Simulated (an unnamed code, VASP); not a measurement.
# H2C5 (C(110) slab, H on both faces): VASP beside the unnamed code, part 2 of 2

One calculation is typed for both programs; each brings its own data sets. How far apart do they land? The cell is taken from a series of runs on this material, whose earlier steps may have relaxed, scaled, displaced or heated it; both programs get it as it stands.

VASP 6.6.1 and the unnamed code.

So far: Set-up; VASP: single point, LDA; the unnamed code: single point, LDA.

## 4. Comparison

Known differences besides the potentials themselves: the two LDA forms differ slightly; VASP's log shows a relativistic correction to its local exchange, the unnamed code's none; the unnamed code takes its cutoff from its data sets, VASP runs at 520 eV. Total energies have different zeros and are not compared.

Both answers:

| quantity | unnamed code | VASP | difference |
| --- | --- | --- | --- |
| gap on the k mesh (eV) | 2.192 | 2.196 | -0.004 |

Forces on 10 of the 210 atoms, those with the largest forces and the largest differences (eV/Å; atoms numbered as in POSCAR):

| atom | unnamed code x, y, z | VASP x, y, z |
| --- | --- | --- |
| C22 | -0.509, 3.108, 2.977 | -0.505, 3.108, 2.968 |
| C40 | -0.244, 2.499, -3.233 | -0.243, 2.479, -3.221 |
| C60 | 0.233, 3.057, -2.494 | 0.226, 3.047, -2.482 |
| C72 | 1.765, 2.735, 2.949 | 1.783, 2.734, 2.930 |
| C140 | -0.407, 2.735, -2.459 | -0.413, 2.735, -2.449 |
| C149 | 0.491, -3.490, -1.344 | 0.492, -3.493, -1.332 |
| C150 | -0.586, 3.692, -4.590 | -0.594, 3.688, -4.579 |
| H158 | 0.034, 0.394, -0.451 | 0.034, 0.376, -0.420 |
| H161 | -0.201, -0.788, -0.259 | -0.200, -0.766, -0.229 |
| H178 | 0.075, 0.697, -0.417 | 0.075, 0.677, -0.387 |

The forces differ by 11 meV/Å r.m.s., which is 1.1 % of the r.m.s. force of 1.057 eV/Å (both taken over all components). A gap on the mesh is an upper bound, since the band edges may lie between its points. Where the cell holds vacuum, a pressure given here is an average over it and none of the material.

## 5. What came out

```
r.m.s. force difference (single point, LDA) : 1.1 % of the r.m.s. force
```

**Reading.** The r.m.s. force difference is 1.1 % of the r.m.s. force (single point, LDA), within the 3 % picked in this series as the mark of a large difference. Such differences can come from data sets, numerical settings and the points named under the comparisons, not from the functional's error against experiment.

Measured cost of the runs behind these results (LDA, H2C5, 210 atoms, k-mesh 1×1×1), on shared hosts:

| program | run | cutoff | hardware | wall time |
| --- | --- | --- | --- | --- |
| VASP | SCF | 520 eV | 1 × NVIDIA H100 80GB HBM3 (shared with other runs) with 1 MPI rank × 3 threads of AMD EPYC 7R13 (Zen 3) | not given |
| unnamed code | single point | 420 eV | 4 threads of Arm Neoverse V2 | 30 s |

[Lines on the potential files, build, host, timing and source positions are cut from VASP's logs without a mark.]

[Logs are printed without paths, hosts, clocks, repeated set-up lines and the standing remarks that a program may print on its own settings, such as how far it seeks lower states.]

[Hosts, paths, dates, database ids (printed as entryN), source tags and the programs' standing remarks are cut or masked in the printed files.]

[VASP runs that did not converge can be left out without a line of their own.]
